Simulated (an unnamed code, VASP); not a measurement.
# MgPbS3: VASP beside the unnamed code, part 2 of 3

Aim: how closely do two programs agree when they are given the same cell, functional and k mesh? The cell is generated by rule, not measured, and may not be a known phase. The cell is taken from a series of runs on this material, whose earlier steps may have relaxed, scaled, displaced or heated it; both programs get it as it stands.

VASP 6.6.1 and the unnamed code.

So far: The starting structure; the unnamed code: relaxation of cell and atoms, PBEsol, pair 1.

## (3) VASP: relaxation of cell and atoms, PBEsol, pair 1

Level of this step: PBEsol; plane waves and PAW (Mg, Pb_d, S); invented cell (VASP).

The same cell, functional, mesh and smearing now go to VASP, with its own data sets.

Lines of VASP's logs that name or quote its potential files are left out.

INCAR reads:

```
SYSTEM = MgPbS3
PREC = Accurate
ENCUT = 600
EDIFF = 1E-07
NELM = 120
ISMEAR = 1
SIGMA = 0.2
LREAL = .FALSE.
ALGO = Normal
GGA = PS
NBANDS = 44
LORBIT = 11
LWAVE = .FALSE.
LCHARG = .FALSE.
ISIF = 3
IBRION = 2
NSW = 80
EDIFFG = -0.005
LASPH = .TRUE.
GGA_COMPAT = .FALSE.
NELMIN = 4
KPAR = 2
```

POSCAR reads:

```
MgPbS3
1.0
    4.7493440000      0.0000000000      0.0000000000
    0.0000000000      5.5821270000      0.0000000000
    0.0000000000      0.0000000000     10.4110790000
Mg Pb S
2 2 6
Direct
    0.2500000000      0.0000000000      0.0800503963
    0.7500000000      0.0000000000      0.9199496997
    0.2500000000      0.5000000896      0.7456231002
    0.7500000000      0.5000000896      0.2543769959
    0.0000000000      0.5000000896      0.0000000000
    0.5000000000      0.5000000896      0.5000000480
    0.0000000000      0.5000000896      0.5000000480
    0.5000000000      0.5000000896      0.0000000000
    0.2500000000      0.0000000000      0.8365488342
    0.7500000000      0.0000000000      0.1634511658
```

KPOINTS reads:

```
Automatic mesh
0
Gamma
8 6 4
0 0 0
```

The projector-augmented-wave data sets are Mg, Pb_d and S (PBE family, release 64).

On the command line:

```console
> mpirun -np 2 vasp_std
```

Numbers of over 12 decimals in the logs are rounded to 6 here.

Log:

```text
[banner, memory and clock lines left out]
running    2 mpi-ranks, on    1 nodes
 distrk:  each k-point on    1 cores,    2 groups
 distr:  one band on    1 cores,    1 groups

 POSCAR found type information on POSCAR MgPbS
 POSCAR found :  3 types and      10 ions
|                                                                             |
|               ----> ADVICE to this user running VASP <----                  |
|                                                                             |
|     You enforced a specific xc type in the INCAR file but a different       |
|     [... a line on the potential file left out ...]
|     I HOPE YOU KNOW WHAT YOU ARE DOING!                                     |
|                                                                             |

 LDA part: xc-table for (Slater+PW92), standard interpolation
 POSCAR, INCAR and KPOINTS ok, starting setup
 FFT: planning ... GRIDC
 FFT: planning ... GRID_SOFT
 FFT: planning ... GRID
 WAVECAR not read
 entering main loop
       N       E                     dE             d eps       ncg     rms          rms(c)
DAV:   1     0.645323238665E+03    0.64532E+03   -0.30997E+04  5280   0.157E+03
DAV:   2     0.593610592033E+02   -0.58596E+03   -0.55976E+03  5664   0.365E+02
DAV:   3    -0.379819812528E+02   -0.97343E+02   -0.94115E+02  7296   0.160E+02
DAV:   4    -0.435426730791E+02   -0.55607E+01   -0.54826E+01  6424   0.405E+01
DAV:   5    -0.438178987668E+02   -0.27523E+00   -0.27469E+00  7796   0.959E+00    0.161E+01
DAV:   6    -0.418730356776E+02    0.19449E+01   -0.30890E+00  7100   0.101E+01    0.955E+00
DAV:   7    -0.416732374380E+02    0.19980E+00   -0.17577E+00  7844   0.535E+00    0.294E+00
DAV:   8    -0.416399847845E+02    0.33253E-01   -0.37375E-01  7192   0.396E+00    0.594E-01
DAV:   9    -0.416373130642E+02    0.26717E-02   -0.29219E-02  6684   0.110E+00    0.257E-01
DAV:  10    -0.416385160852E+02   -0.12030E-02   -0.52677E-03  7112   0.280E-01    0.124E-01
DAV:  11    -0.416391769826E+02   -0.66090E-03   -0.91718E-04  6404   0.147E-01    0.589E-02
DAV:  12    -0.416392302044E+02   -0.53222E-04   -0.17401E-04  7892   0.662E-02    0.334E-02
DAV:  13    -0.416393206750E+02   -0.90471E-04   -0.13949E-04  6512   0.653E-02    0.201E-02
DAV:  14    -0.416393343464E+02   -0.13671E-04   -0.22565E-05  6948   0.215E-02    0.917E-03
DAV:  15    -0.416393367967E+02   -0.24503E-05   -0.70988E-06  6832   0.134E-02    0.211E-03
DAV:  16    -0.416393377372E+02   -0.94045E-06   -0.10834E-06  5672   0.420E-03    0.228E-03
DAV:  17    -0.416393377603E+02   -0.23118E-07   -0.75130E-08  4560   0.161E-03
   1 F= -.41639338E+02 E0= -.41636078E+02  d E =-.416393E+02
[...]
2 F= -.41645843E+02 E0= -.41642737E+02  d E =-.650562E-02
[...]
3 F= -.41645915E+02 E0= -.41642789E+02  d E =-.657711E-02
[...]
4 F= -.41646637E+02 E0= -.41643575E+02  d E =-.722141E-03
[...]
5 F= -.41646656E+02 E0= -.41643607E+02  d E =-.740702E-03
[...]
6 F= -.41646755E+02 E0= -.41643724E+02  d E =-.990647E-04
[...]
7 F= -.41646781E+02 E0= -.41643765E+02  d E =-.125421E-03
 curvature:  -1.05 expect dE=-0.408E-04 dE for cont linesearch -0.493E-07
 trial: gam= 0.27818 g(F)=  0.112E-04 g(S)=  0.277E-04 ort = 0.262E-05 (trialstep = 0.118E+01)
 search vector abs. value=  0.517E-04
 bond charge predicted
       N       E                     dE             d eps       ncg     rms          rms(c)
DAV:   1    -0.416469159347E+02   -0.13492E-03   -0.66520E-03  6244   0.461E-01    0.621E-02
DAV:   2    -0.416468480438E+02    0.67891E-04   -0.39024E-04  6916   0.127E-01    0.289E-02
DAV:   3    -0.416468152172E+02    0.32827E-04   -0.54048E-05  7692   0.568E-02    0.140E-02
DAV:   4    -0.416468099410E+02    0.52762E-05   -0.16341E-05  7944   0.257E-02    0.477E-03
DAV:   5    -0.416468101688E+02   -0.22778E-06   -0.18394E-06  7204   0.733E-03    0.288E-03
DAV:   6    -0.416468102292E+02   -0.60374E-07   -0.20622E-07  4640   0.290E-03
   8 F= -.41646810E+02 E0= -.41643785E+02  d E =-.292333E-04
 trial-energy change:   -0.000029  1 .order   -0.000030   -0.000047   -0.000014
 step:   1.8731(harm=  1.6689)  dis= 0.00116  next Energy=   -41.646814 (dE=-0.330E-04)
 reached required accuracy - stopping structural energy minimisation
```

Hardware: 2 MPI ranks of AMD EPYC 7R43 (Zen 3), shared host.

OUTCAR, selected parts (step 3):

```text
ion  position               nearest neighbor table
   1  0.250  0.000  0.080-  10 2.53  10 2.53   9 2.54   2 2.90   2 2.90   5 3.15   8 3.15   8 3.15
                             5 3.15
   2  0.750  0.000  0.920-   9 2.53   9 2.53  10 2.54   1 2.90   1 2.90   5 3.15   8 3.15   8 3.15
                             5 3.15
   3  0.250  0.500  0.746-   6 2.82   7 2.82   5 2.90   8 2.90   9 2.95   9 2.95
   4  0.750  0.500  0.254-   6 2.82   7 2.82   5 2.90   8 2.90  10 2.95  10 2.95
   5  0.000  0.500  0.000-   8 2.37   8 2.37   3 2.90   4 2.90   2 3.15   1 3.15   2 3.15   1 3.15

  LATTYP: Found a simple orthorhombic cell.
 ALAT       =     4.7493440000
 B/A-ratio  =     1.1753469532
 C/A-ratio  =     2.1921088470

 Subroutine GETGRP returns: Found  8 space group operations
 (whereof  4 operations were pure point group operations)

The static configuration has the point symmetry C_2h.
 The point group associated with its full space group is D_2h.

 Found     60 irreducible k-points:

   k-points           NKPTS =     60   k-points in BZ     NKDIM =     60   number of bands    NBANDS=     44

   dimension x,y,z NGX =    40 NGY =   48 NGZ =   84
   dimension x,y,z NGXF=    80 NGYF=   96 NGZF=  168

   ENCUT  =  600.0 eV  44.10 Ry    6.64 a.u.   9.49 11.15 20.79*2*pi/ulx,y,z

   NELECT =      68.0000    total number of electrons

 k-points in reciprocal lattice and weights: Automatic mesh
   0.00000000  0.00000000  0.00000000       0.005
   0.12500000  0.00000000  0.00000000       0.010
   0.25000000  0.00000000  0.00000000       0.010
   0.37500000  0.00000000  0.00000000       0.010
   0.50000000  0.00000000  0.00000000       0.005
   0.00000000  0.16666667  0.00000000       0.010
   0.12500000  0.16666667  0.00000000       0.021
   0.25000000  0.16666667  0.00000000       0.021
   0.37500000  0.16666667  0.00000000       0.021
[...]
0.37500000  0.50000000  0.50000000       0.010
   0.50000000  0.50000000  0.50000000       0.005

 average (electrostatic) potential at core
       1 -39.0848       2 -39.0848       3 -93.8527       4 -93.8527       5 -88.4078
       6 -88.2922       7 -88.2922       8 -88.4078       9 -88.1581      10 -88.1580

 E-fermi :   3.2535

 k-point     1 :       0.0000    0.0000    0.0000
  band No.  band energies     occupation
    ...
     29       1.1561      2.00000
     30       1.7469      2.00000
     31       2.1763      2.00000
     32       2.4012      2.00000
     33       2.8346      2.01165
     34       3.5374     -0.06205
     35       4.1324     -0.00000
     36       4.9271     -0.00000
     37       5.0144     -0.00000
     38       5.3720     -0.00000
    ...

 k-point     2 :       0.1250    0.0000    0.0000
  band No.  band energies     occupation
    ...
     30       1.6141      2.00000
     31       2.1378      2.00000
     32       2.1450      2.00000
     33       2.3807      2.00000
     34       3.2912      0.68722
     35       4.5398     -0.00000
     36       4.9668     -0.00000
     37       5.2929     -0.00000
     38       5.5567     -0.00000
     39       6.1926     -0.00000
    ...

 k-point     3 :       0.2500    0.0000    0.0000
  band No.  band energies     occupation
    ...
     30       1.3128      2.00000
     31       1.6165      2.00000
     32       1.6183      2.00000
     33       2.0026      2.00000
     34       2.7100      2.00083
     35       4.7245     -0.00000
     36       5.3812     -0.00000
     37       5.9738     -0.00000
     38       6.3176     -0.00000
     39       6.4167     -0.00000
    ...

  Total       -0.0043528     -0.0048702      0.0165787      0.0000000      0.0000000     -0.0000000
  in kB       -0.0253542     -0.0283680      0.0965687      0.0000000      0.0000000     -0.0000000
  external PRESSURE =       0.0142822 kB  Pullay stress =       0.0000000 kB

  energy-cutoff  :      600.00
  volume of cell :      275.06
      direct lattice vectors                 reciprocal lattice vectors
     4.723504445  0.000000000  0.000000000     0.211707221  0.000000000 -0.000000000
     0.000000000  5.588254554  0.000000000     0.000000000  0.178946752  0.000000000
     0.000000000  0.000000000 10.420396070    -0.000000000  0.000000000  0.095965642

 POSITION                                       TOTAL-FORCE (eV/Angst)
 -----------------------------------------------------------------------------------
      1.18088      0.00000      0.83555        -0.000000      0.000000     -0.003604
      3.54263      0.00000      9.58484         0.000000      0.000000      0.003604
      1.18088      2.79413      7.75292         0.000000      0.000000      0.000468
      3.54263      2.79413      2.66747        -0.000000      0.000000     -0.000468
      4.72350      2.79413      0.00000         0.000000      0.000000      0.000000
      2.36175      2.79413      5.21020        -0.000000      0.000000      0.000000
      0.00000      2.79413      5.21020        -0.000000      0.000000      0.000000
      2.36175      2.79413      0.00000         0.000000      0.000000      0.000000
      1.18088      0.00000      8.71567        -0.000000      0.000000     -0.004341
      3.54263      0.00000      1.70472         0.000000      0.000000      0.004341
 -----------------------------------------------------------------------------------
    total drift:                                0.000000     -0.002407      0.000009

  FREE ENERGIE OF THE ION-ELECTRON SYSTEM (eV)
  ---------------------------------------------------
  free  energy   TOTEN  =       -41.6468102292 eV

  energy  without entropy=      -41.6377344061  energy(sigma->0) =      -41.64378495

 reached required accuracy - stopping structural energy minimisation

 total charge
# of ion       s       p       d       tot
------------------------------------------
    1        0.144   0.117   0.033   0.295
    2        0.144   0.117   0.033   0.295
    3        1.468   0.540   9.850  11.857
    4        1.468   0.540   9.850  11.857
    5        1.375   2.248   0.000   3.623
    6        1.383   2.205   0.000   3.588
    7        1.383   2.205   0.000   3.588
    8        1.375   2.248   0.000   3.623
    9        1.323   2.398   0.000   3.721
   10        1.323   2.398   0.000   3.721
--------------------------------------------------
tot         11.384  15.017  19.765  46.167

[... 3 further parts left out ...]
```

CONTCAR:

```
MgPbS3
   1.00000000000000
     4.7235044454900965    0.0000000000000000    0.0000000000000000
     0.0000000000000000    5.5882545542681967    0.0000000000000000
     0.0000000000000000    0.0000000000000000   10.4203960700792635
  Mg              Pb              S
     2     2     6
Direct
     0.2500000000000000    0.0000000000000000    0.0801844669938650
     0.7500000000000000    0.0000000000000000    0.9198156290061359
     0.2500000000000000    0.5000000896000003    0.7440143461060215
     0.7500000000000000    0.5000000896000003    0.2559857499939813
     1.0000000000000000    0.5000000896000003    0.0000000000000000
     0.5000000000000000    0.5000000896000003    0.5000000479999969
     0.0000000000000000    0.5000000896000003    0.5000000479999969
     0.5000000000000000    0.5000000896000003    0.0000000000000000
     0.2500000000000000    0.0000000000000000    0.8364051633550847
     0.7500000000000000    0.0000000000000000    0.1635948366449149
```

## (4) Side by side

Known differences besides the potentials themselves: the data sets hold 84 valence electrons in the unnamed code (on its PAW soft_1 files) and 68 in VASP; the cutoff is 420 eV in the unnamed code and 600 eV in VASP; the unnamed code makes its cores anew for this functional, VASP keeps those of its PBE data sets; the unnamed code adds a Pulay correction to the stress that steers its cell, VASP none. Total energies have different zeros and are not compared.

Compared:

```csv
quantity,unnamed code,VASP,difference
volume (Å³),275.16,275.06,+0.04 %
"edge a after relaxation, in the typed setting (Å)",4.724,4.723,+0.02 %
"edge b after relaxation, in the typed setting (Å)",5.588,5.588,+0.00 %
"edge c after relaxation, in the typed setting (Å)",10.422,10.420,+0.02 %
```

[end of part 2 of 3]

[Lines on the potential files, build, host, timing and source positions are cut from VASP's logs without a mark.]

[Logs are printed without paths, hosts, clocks, repeated set-up lines and the standing remarks that a program may print on its own settings, such as how far it seeks lower states.]

[Hosts, paths, dates, database ids (printed as entryN), source tags and the programs' standing remarks are cut or masked in the printed files.]

[VASP runs that did not converge can be left out without a line of their own.]
